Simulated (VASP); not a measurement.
These are optB86b-vdW, VASP's PBE PAW potentials (set 64) (plane waves; VASP 6.6.1) values and carry that method's errors.

A VASP calculation is set up with these files.

**POSCAR**
```
HfS2
1
    1.8069111249    -3.1296616604    -0.0000000000
    1.8069111249     3.1296616604     0.0000000000
    0.0000000000     0.0000000000     5.8320117393
Hf S
1 2
Direct
  0.0000000000   0.0000000000   1.0000000000
  0.3333330000   0.6666670000   0.2492685843
  0.6666670000   0.3333330000   0.7507314157
```

**KPOINTS**
```
k-points along high-symmetry lines
10
Line-mode
Reciprocal
  0.000000   0.000000   0.000000 ! GAMMA
  0.500000   0.000000   0.000000 ! M

  0.500000   0.000000   0.000000 ! M
  0.333333   0.333333   0.000000 ! K

  0.333333   0.333333   0.000000 ! K
  0.000000   0.000000   0.000000 ! GAMMA

  0.000000   0.000000   0.000000 ! GAMMA
  0.000000   0.000000   0.500000 ! A

  0.000000   0.000000   0.500000 ! A
  0.500000   0.000000   0.500000 ! L

  0.500000   0.000000   0.500000 ! L
  0.333333   0.333333   0.500000 ! H

  0.333333   0.333333   0.500000 ! H
  0.000000   0.000000   0.500000 ! A

  0.500000   0.000000   0.500000 ! L
  0.500000   0.000000   0.000000 ! M

  0.333333   0.333333   0.500000 ! H
  0.333333   0.333333   0.000000 ! K
```

**INCAR**
```
PREC=Accurate
EDIFF=1E-7   # SCF stop (eV)
LCHARG=.False.
LUSE_VDW=.True.
NELM=100
LASPH=.True.
SYSTEM=HfS2
AGGAC=0.0
LREAL=.False.
ISMEAR=0
ICHARG=11   # fixed density
LWAVE=.False.
PARAM1=0.1234
ENCUT=520   # plane-wave cut-off (eV)
PARAM2=1.0
LMAXMIX=6   # l cut-off of mixed one-centre charges
GGA=MK
SIGMA=0.05   # width (eV)
ALGO=Normal   # blocked Davidson
LORBIT=11   # lm-projected
```

POTCAR, in this order: Hf_pv S (PBE.64 set). Program: vasp_std. Read from the step before: CHGCAR.

What VASP printed:

File OUTCAR:
```
 ion  position               nearest neighbor table
   1  0.000  0.000  0.000-   2 2.54   3 2.54   3 2.54   2 2.54   3 2.54   2 2.54
   2  0.333  0.667  0.249-   1 2.54   1 2.54   1 2.54
   3  0.667  0.333  0.751-   1 2.54   1 2.54   1 2.54
  LATTYP: Found a hexagonal cell.
 ALAT       =     3.6138220656
 C/A-ratio  =     1.6138071088
 Subroutine PRICEL returns:
 Original cell was already a primitive cell.
 Subroutine GETGRP returns: Found 12 space group operations
The static configuration has the point symmetry D_3d.
The dynamic configuration has the point symmetry D_3d.
 Subroutine INISYM returns: Found 12 space group operations
   k-points           NKPTS =     90   k-points in BZ     NKDIM =     90   number of bands    NBANDS=     15
   number of dos      NEDOS =    301   number of ions     NIONS =      3
   total plane-waves  NPLWV =  37632
   dimension x,y,z NGX =    28 NGY =   28 NGZ =   48
   dimension x,y,z NGXF=    56 NGYF=   56 NGZF=   96
   ions per type =               1   2
   PREC   = accura    normal or accurate (medium, high low for compatibility)
   ISTART =      0    job   : 0-new  1-cont  2-samecut
   ICHARG =     11    charge: 1-file 2-atom 10-const
   ISPIN  =      1    spin polarized calculation?
   LNONCOLLINEAR =      F non collinear calculations
   LSORBIT =      F    spin-orbit coupling
   INIWAV =      1    electr: 0-lowe 1-rand  2-diag
   ENCUT  =  520.0 eV  38.22 Ry    6.18 a.u.   6.72  6.72 10.84*2*pi/ulx,y,z
   NELM   =    100;   NELMIN=  2; NELMDL= -5     # of ELM steps
   EDIFF  = 0.1E-06   stopping-criterion for ELM
   LREAL  =      F    real-space projection
   NLSPLINE    = F    spline interpolate recip. space projectors
   LMAXMIX     =    6 max onsite mixed and CHGCAR
   VOSKOWN=      0    Vosko Wilk Nusair interpolation
   EDIFFG = 0.1E-05   stopping-criterion for IOM
   NSW    =      0    number of steps for IOM
   NBLOCK =      1;   KBLOCK =      1    inner block; outer block
   IBRION =     -1    ionic relax: 0-MD 1-quasi-New 2-CG
   NFREE  =      0    steps in history (QN), initial steepest desc. (CG)
   ISIF   =      2    stress and relaxation
   ISYM   =      2    0-nonsym 1-usesym 2-fastsym
...
```

**OSZICAR**
```
       N       E                     dE             d eps       ncg     rms          rms(c)
DAV:   1     0.968768834825E+02    0.96877E+02   -0.11372E+04  2740   0.131E+03
DAV:   2    -0.118332328038E+02   -0.10871E+03   -0.10662E+03  3576   0.259E+02
DAV:   3    -0.171144246377E+02   -0.52812E+01   -0.51590E+01  3716   0.494E+01
DAV:   4    -0.171935336331E+02   -0.79109E-01   -0.79086E-01  3522   0.681E+00
DAV:   5    -0.171953176654E+02   -0.17840E-02   -0.17838E-02  3866   0.896E-01
DAV:   6    -0.171953662080E+02   -0.48543E-04   -0.48541E-04  3673   0.151E-01
DAV:   7    -0.171953680366E+02   -0.18286E-05   -0.18284E-05  3947   0.239E-02
DAV:   8    -0.171953681272E+02   -0.90650E-07   -0.90652E-07  3278   0.480E-03
   1 F= -.17195368E+02 E0= -.17195368E+02  d E =-.426902E-22
```

**OUTCAR**
```
 val. band max:        3.4406173337   @ k =   0.0370   0.0370   0.0000

 cond. band min:       4.3676835573   @ k =   0.5000   0.0000   0.5000



 k-point     1 :       0.0000    0.0000    0.0000
  band No.  band energies     occupation
      1     -27.4027      2.00000
      2     -27.2958      2.00000
      3     -27.2958      2.00000
      4      -9.7538      2.00000
      5      -7.9947      2.00000
      6      -1.4907      2.00000
      7       0.6263      2.00000
      8       0.6263      2.00000
      9       3.3142      2.00000
     10       3.3142      2.00000
     11       3.4335      2.00000
     12       5.3320      0.00000
     13       5.3320      0.00000
     14       5.8928      0.00000
     15       8.6971      0.00000

 k-point     2 :       0.0556    0.0000    0.0000
  band No.  band energies     occupation
      1     -27.4016      2.00000
      2     -27.3019      2.00000
      3     -27.2971      2.00000
      4      -9.7170      2.00000
      5      -8.0007      2.00000
      6      -1.4444      2.00000
      7       0.5794      2.00000
      8       0.6459      2.00000
      9       3.0532      2.00000
     10       3.2125      2.00000
     11       3.4400      2.00000
     12       5.3616      0.00000
     13       5.4503      0.00000
     14       5.9454      0.00000
     15       8.4998      0.00000

 k-point     3 :       0.1111    0.0000    0.0000
  band No.  band energies     occupation
      1     -27.3982      2.00000
      2     -27.3196      2.00000
      3     -27.3011      2.00000
      4      -9.6091      2.00000
      5      -8.0179      2.00000
      6      -1.3085      2.00000
      7       0.4619      2.00000
      8       0.7005      2.00000
      9       2.4421      2.00000
     10       2.9724      2.00000
     11       3.4206      2.00000
     12       5.3278      0.00000
     13       5.7350      0.00000
     14       6.1158      0.00000
     15       8.3526      0.00000

...
```

The density is held fixed in this step, so its total energy and stress have no physical meaning. Unless said otherwise, spin-orbit coupling is left out, though it shifts the bands of the heavy elements here.

The compound is HfS2 in the 1T layered structure. It was relaxed first.
